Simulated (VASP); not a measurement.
OSZICAR of a VASP run on CsCl (CsCl type):

File OSZICAR:
```
       N       E                     dE             d eps       ncg     rms          rms(c)
DAV:   1     0.682185330642E+02    0.68219E+02   -0.49524E+03  2520   0.311E+02
DAV:   2    -0.332003510870E+01   -0.71539E+02   -0.66790E+02  3136   0.851E+01
DAV:   3    -0.695908734203E+01   -0.36391E+01   -0.36006E+01  3080   0.186E+01
DAV:   4    -0.697885181664E+01   -0.19764E-01   -0.19761E-01  3020   0.145E+00
DAV:   5    -0.697898249330E+01   -0.13068E-03   -0.13067E-03  2992   0.115E-01    0.230E+00
DAV:   6    -0.658861687507E+01    0.39037E+00   -0.11100E-01  3064   0.151E+00    0.151E+00
DAV:   7    -0.654157089897E+01    0.47046E-01   -0.62053E-02  3196   0.845E-01    0.119E+00
DAV:   8    -0.654245003411E+01   -0.87914E-03   -0.18680E-02  2828   0.463E-01    0.561E-01
DAV:   9    -0.654104397901E+01    0.14061E-02   -0.12474E-03  3016   0.122E-01    0.240E-01
DAV:  10    -0.654125121212E+01   -0.20723E-03   -0.64967E-04  2964   0.832E-02    0.770E-02
DAV:  11    -0.654121664637E+01    0.34566E-04   -0.23673E-05  2936   0.195E-02    0.134E-02
DAV:  12    -0.654121683577E+01   -0.18939E-06   -0.70765E-06  2928   0.894E-03    0.233E-03
DAV:  13    -0.654121681731E+01    0.18455E-07   -0.31612E-07  2976   0.180E-03
   1 F= -.65412168E+01 E0= -.65412168E+01  d E =-.142392E-32
 imaginary and real dielectric function
```

Problem. Which electronic solver shows in the log?

Solution. It is blocked Davidson (ALGO = Normal, or the opening steps of other solvers). The INCAR had ALGO = Normal.

Problem. Can the final energy be trusted as converged?

Solution. Self-consistency was reached. It stopped with EDIFF = 1E-7, NELM = 100 (PBE GGA, plane waves, VASP's PBE PAW potentials (set 64)).

The compound is CsCl in the CsCl type structure. It was relaxed first, which changed the volume by +7 %.
